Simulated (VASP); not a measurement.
Here is the system:

```yaml
crystal:
  lattice:
    - [2.97495, 0.00000, 0.00000]
    - [0.00000, 2.97495, 0.00000]
    - [0.00000, 0.00000, 2.97495]
  atoms:
    - { symbol: Al, position: [0.50000, 0.50000, 0.50000] }
    - { symbol: Ru, position: [0.00000, 0.00000, 0.00000] }
```

The numbers are results of PBEsol GGA, VASP's PBE PAW potentials (set 64) (plane waves; VASP), not measurements. Run with 480 eV cut-off, 16×16×16 Γ-centred mesh, first-order Methfessel-Paxton smearing of 0.10 eV, potentials Al Ru_pv.

Each row applies one change to this cell, which was relaxed at other settings and keeps the small stress of the first row; at a fixed cut-off the stress holds a Pulay part, so it need not integrate to ΔE exactly. Stress is in GPa, positive when the cell is compressed.

| change | ΔE (meV/atom) | σxx | σyy | σzz | largest shear component, with its sign (GPa) | largest force (eV/Å) |
|---|---|---|---|---|---|---|
| none | 0.0 | 0.36 | 0.36 | 0.36 | 0.00 | 0.000 |
| uniaxial strain of +0.5 % along z | 0.2 | -0.46 | -0.46 | -1.29 | 0.00 | 0.000 |
| uniaxial strain of -0.5 % along z | 0.5 | 1.19 | 1.19 | 2.06 | 0.00 | 0.000 |
| uniaxial strain of +1.0 % along z | 1.0 | -1.25 | -1.25 | -2.89 | 0.00 | 0.000 |
| uniaxial strain of -1.0 % along z | 1.8 | 2.05 | 2.05 | 3.84 | 0.00 | 0.000 |
| uniaxial strain of +1.5 % along z | 2.4 | -2.01 | -2.01 | -4.43 | 0.00 | 0.000 |
| uniaxial strain of -1.5 % along z | 3.7 | 2.93 | 2.93 | 5.68 | 0.00 | 0.000 |
| uniaxial strain of +2.0 % along z | ? | ? | ? | ? | ? | ? |
| uniaxial strain of -2.0 % along z | 6.5 | 3.83 | 3.83 | 7.61 | 0.00 | 0.000 |
| uniaxial strain of +2.5 % along z | 7.2 | -3.47 | -3.47 | -7.39 | 0.00 | 0.000 |
| uniaxial strain of -2.5 % along z | 10.0 | 4.75 | 4.75 | 9.61 | 0.00 | 0.000 |
| uniaxial strain of +3.0 % along z | 10.5 | -4.17 | -4.17 | -8.79 | 0.00 | 0.000 |
| uniaxial strain of -3.0 % along z | ? | ? | ? | ? | ? | ? |

Question: What belongs in the gaps?

Answer: 
- uniaxial strain of -3.0 % along z, ΔE (meV/atom): 14.4
- uniaxial strain of -3.0 % along z, σxx: 5.69
- uniaxial strain of -3.0 % along z, σyy: 5.69
- uniaxial strain of -3.0 % along z, σzz: 11.69
- uniaxial strain of -3.0 % along z, largest shear component, with its sign (GPa): 0.00
- uniaxial strain of -3.0 % along z, largest force (eV/Å): 0.000
- uniaxial strain of +2.0 % along z, ΔE (meV/atom): 4.5
- uniaxial strain of +2.0 % along z, σxx: -2.76
- uniaxial strain of +2.0 % along z, σyy: -2.76
- uniaxial strain of +2.0 % along z, σzz: -5.94
- uniaxial strain of +2.0 % along z, largest shear component, with its sign (GPa): 0.00
- uniaxial strain of +2.0 % along z, largest force (eV/Å): 0.000

Failed runs are left out, and for metals the shear rows, which the mesh's noise covers.

The compound is RuAl in the CsCl type structure. The electron count is odd and the run is not spin-polarised, which forces a metal.
